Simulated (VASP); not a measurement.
Method: PBEsol GGA, VASP's PBE PAW potentials (set 64) (plane waves; VASP).

VASP ran on this input.

### INCAR
```
ALGO = Normal
EDIFF = 1E-6
EDIFFG = -0.02
ENCUT = 500
GGA = PS
IBRION = 2
ISIF = 3
ISMEAR = 0
LASPH = .TRUE.
LCHARG = .FALSE.
LREAL = .FALSE.
LWAVE = .FALSE.
NELM = 100
NSW = 40
PREC = Accurate
PSTRESS = 50
SIGMA = 0.05
SYSTEM = K2S
```

POSCAR:
```
K2S
1.0
  0.0000000000   3.6674286020   3.6674286020
  3.6674286020   0.0000000000   3.6674286020
  3.6674286020   3.6674286020   0.0000000000
K S
2 1
Cartesian
  1.8337143010   1.8337143010   1.8337143010
  5.5011429030   5.5011429030   5.5011429030
  0.0000000000   0.0000000000   0.0000000000
```

**KPOINTS**
```
Automatic
0
Gamma
 5 5 5
0 0 0
```

POTCAR, in this order: K_sv S (PBE.64 set). Program: vasp_std.

Output

### OSZICAR
```
       N       E                     dE             d eps       ncg     rms          rms(c)
DAV:   1     0.148211089105E+03    0.14821E+03   -0.10992E+04   320   0.126E+03
DAV:   2     0.123780348187E+01   -0.14697E+03   -0.14434E+03   360   0.332E+02
DAV:   3    -0.109280987586E+02   -0.12166E+02   -0.12147E+02   592   0.742E+01
DAV:   4    -0.111859724483E+02   -0.25787E+00   -0.25779E+00   456   0.102E+01
DAV:   5    -0.111968048653E+02   -0.10832E-01   -0.10832E-01   512   0.136E+00    0.530E+00
DAV:   6    -0.993701780569E+01    0.12598E+01   -0.38810E+00   368   0.877E+00    0.480E+00
DAV:   7    -0.985767243942E+01    0.79345E-01   -0.96880E-01   408   0.380E+00    0.359E+00
DAV:   8    -0.987190356501E+01   -0.14231E-01   -0.26056E-01   384   0.235E+00    0.831E-01
DAV:   9    -0.985963442440E+01    0.12269E-01   -0.80989E-02   376   0.980E-01    0.468E-01
DAV:  10    -0.986312232593E+01   -0.34879E-02   -0.63113E-03   360   0.409E-01    0.103E-01
DAV:  11    -0.986330035054E+01   -0.17802E-03   -0.12364E-03   496   0.127E-01    0.908E-02
DAV:  12    -0.986349939870E+01   -0.19905E-03   -0.45891E-04   352   0.891E-02    0.490E-02
DAV:  13    -0.986349879756E+01    0.60114E-06   -0.84202E-06   408   0.140E-02
   1 F= -.67847488E+01 E0= -.67847488E+01  d E =-.678475E+01
       N       E                     dE             d eps       ncg     rms          rms(c)
DAV:   1    -0.131784743135E+02   -0.33150E+01   -0.87997E+01   440   0.916E+01    0.144E+01
DAV:   2    -0.103223216121E+02    0.28562E+01   -0.71828E+00   400   0.259E+01    0.503E+00
DAV:   3    -0.965617276553E+01    0.66615E+00   -0.20978E+00   568   0.121E+01    0.288E+00
DAV:   4    -0.967043793940E+01   -0.14265E-01   -0.18950E-01   568   0.211E+00    0.181E+00
DAV:   5    -0.969128305860E+01   -0.20845E-01   -0.40477E-02   536   0.673E-01    0.584E-01
DAV:   6    -0.969513790717E+01   -0.38548E-02   -0.43650E-03   584   0.236E-01    0.205E-01
DAV:   7    -0.969546530217E+01   -0.32740E-03   -0.97088E-04   608   0.228E-01    0.678E-02
DAV:   8    -0.969545924253E+01    0.60596E-05   -0.77598E-05   568   0.392E-02    0.184E-02
DAV:   9    -0.969546196211E+01   -0.27196E-05   -0.28442E-05   536   0.257E-02    0.984E-03
DAV:  10    -0.969546076157E+01    0.12005E-05   -0.41805E-06   336   0.104E-02    0.544E-03
DAV:  11    -0.969546014734E+01    0.61423E-06   -0.11013E-06   256   0.628E-03
   2 F= -.70480261E+01 E0= -.70480261E+01  d E =-.263277E+00
       N       E                     dE             d eps       ncg     rms          rms(c)
DAV:   1    -0.968941930035E+01    0.60415E-02   -0.80832E-01   400   0.906E+00    0.124E+00
DAV:   2    -0.966568946105E+01    0.23730E-01   -0.74394E-02   464   0.255E+00    0.506E-01
DAV:   3    -0.965823522027E+01    0.74542E-02   -0.23837E-02   552   0.131E+00    0.435E-01
DAV:   4    -0.965862159124E+01   -0.38637E-03   -0.17369E-03   464   0.255E-01    0.174E-01
DAV:   5    -0.965875956358E+01   -0.13797E-03   -0.12727E-03   592   0.192E-01    0.526E-02
DAV:   6    -0.965876299845E+01   -0.34349E-05   -0.22493E-05   392   0.384E-02    0.342E-02
DAV:   7    -0.965878040419E+01   -0.17406E-04   -0.86747E-06   392   0.233E-02    0.918E-03
DAV:   8    -0.965877899273E+01    0.14115E-05   -0.85533E-07   248   0.848E-03    0.987E-04
DAV:   9    -0.965877890293E+01    0.89798E-07   -0.11879E-07   224   0.279E-03
   3 F= -.70505996E+01 E0= -.70505996E+01  d E =-.265851E+00
```

File OUTCAR:
```
------------------------ aborting loop because EDIFF is reached ----------------------------------------
  FORCE on cell =-STRESS in cart. coord.  units (eV):
  Direction    XX          YY          ZZ          XY          YZ          ZX
  --------------------------------------------------------------------------------------
  Total        2.5924628      2.5924628      2.5924628     -0.0000000      0.0000000     -0.0000000
  in kB       49.6987058     49.6987058     49.6987058     -0.0000000      0.0000000     -0.0000000
  external PRESSURE =      -0.3012942 kB  Pullay stress =      50.0000000 kB
  volume of cell :       83.58
      direct lattice vectors                 reciprocal lattice vectors
    -0.000000000  3.470158766  3.470158766    -0.144085627  0.144085627  0.144085627
     3.470158766 -0.000000000  3.470158766     0.144085627 -0.144085627  0.144085627
     3.470158766  3.470158766  0.000000000     0.144085627  0.144085627 -0.144085627
  FREE ENERGIE OF THE ION-ELECTRON SYSTEM (eV)
  ---------------------------------------------------
  free  energy   TOTEN  =        -9.6587789029 eV

  energy  without entropy=       -9.6587789029  energy(sigma->0) =       -9.65877890
  enthalpy is  TOTEN    =        -7.0505995505 eV   P V=        2.6081793524

 reached required accuracy - stopping structural energy minimisation
```
(Selected blocks of OUTCAR.)

**CONTCAR**
```
K2S
   1.00000000000000
    -0.0000000000000000    3.4701587657473079    3.4701587657473079
     3.4701587657473079   -0.0000000000000000    3.4701587657473079
     3.4701587657473079    3.4701587657473079    0.0000000000000000
  K               S
     2     1
Direct
     0.2500000000000000    0.2500000000000000    0.2500000000000000
     0.7500000000000000    0.7500000000000000    0.7500000000000000
     0.0000000000000000    0.0000000000000000    0.0000000000000000
```

### OUTCAR
```
 val. band max:        0.2898853242   @ k =  -0.4000   0.4000   0.0000

 cond. band min:       3.0719322946   @ k =   0.0000   0.0000   0.0000


 Fermi energy:         0.5541555374

 k-point     1 :       0.0000    0.0000    0.0000
  band No.  band energies     occupation
      1     -28.4358      2.00000
      2     -28.2556      2.00000
      3     -12.1729      2.00000
      4     -12.1729      2.00000
      5     -12.1729      2.00000
      6     -11.7636      2.00000
      7     -11.7636      2.00000
      8     -11.7636      2.00000
      9      -9.4837      2.00000
     10      -0.1237      2.00000
     11      -0.1237      2.00000
     12      -0.1237      2.00000
     13       3.0719      0.00000
     14       5.6563      0.00000
     15       5.6563      0.00000
     16       8.4256      0.00000

 k-point     2 :       0.2000    0.0000    0.0000
  band No.  band energies     occupation
      1     -28.4176      2.00000
      2     -28.2719      2.00000
      3     -12.1727      2.00000
      4     -12.1410      2.00000
      5     -12.1410      2.00000
      6     -11.9078      2.00000
      7     -11.8097      2.00000
      8     -11.8097      2.00000
      9      -9.3048      2.00000
     10      -0.3256      2.00000
     11      -0.0357      2.00000
     12      -0.0357      2.00000
     13       3.9232      0.00000
     14       5.8002      0.00000
     15       5.8002      0.00000
     16       7.5346      0.00000

 k-point     3 :       0.4000    0.0000    0.0000
  band No.  band energies     occupation
      1     -28.3709      2.00000
      2     -28.3153      2.00000
      3     -12.2443      2.00000
      4     -12.0511      2.00000
      5     -12.0511      2.00000
      6     -12.0272      2.00000
      7     -11.9225      2.00000
      8     -11.9225      2.00000
      9      -9.0644      2.00000
     10      -0.4316      2.00000
     11       0.1119      2.00000
     12       0.1119      2.00000
     13       5.0301      0.00000
...
```

Energy and stress use the plane-wave basis of the starting cell.

The compound is K2S in the antifluorite structure. This run relaxes it under an external pressure of 5 GPa. Symmetry was kept, so distortions that lower it aren't found.
